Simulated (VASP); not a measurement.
```
W
1.0
   -1.58632     1.58632     1.58632
    1.58632    -1.58632     1.58632
    1.58632     1.58632    -1.58632
W
1
Cartesian
  0.00000   0.00000   0.00000
```

Level of theory: r2SCAN meta-GGA, VASP's PBE PAW potentials (set 64) (plane waves; VASP 6.6.1). Settings: 480 eV cut-off, 16×16×16 Γ-centred mesh, first-order Methfessel-Paxton smearing of 0.10 eV, potentials W_sv.

Energy and stress use the plane-wave basis of the starting cell.

Question: The ions, cell shape and volume at an external pressure of 20.0 GPa are relaxed. Predict the relaxed structure.

Answer: 
```
W
1.0
   -1.55654     1.55654     1.55654
    1.55654    -1.55654     1.55654
    1.55654     1.55654    -1.55654
W
1
Direct
  0.00000   0.00000   0.00000
```
Space group Im-3m (229), at a tolerance of 0.03 Å.

Question: How do energy and volume change from the first to the last step?

Answer: The energy (σ→0) changes by +52.2 meV/atom and the volume by -5.5 %, in 5 ionic steps.

```csv
step,E(σ→0) (eV),max force (eV/Å),pressure (GPa),volume (Å³)
1,-51.3534,0.000,0.07,15.97
2,-49.5541,0.000,178.48,11.80
3,-51.3147,0.000,16.98,15.20
4,-51.3047,0.000,19.25,15.11
5,-51.3012,0.000,20.01,15.08
```

The compound is W in the bcc structure. This run relaxes it under an external pressure of 20 GPa. Symmetry was kept, so distortions that lower it aren't found.
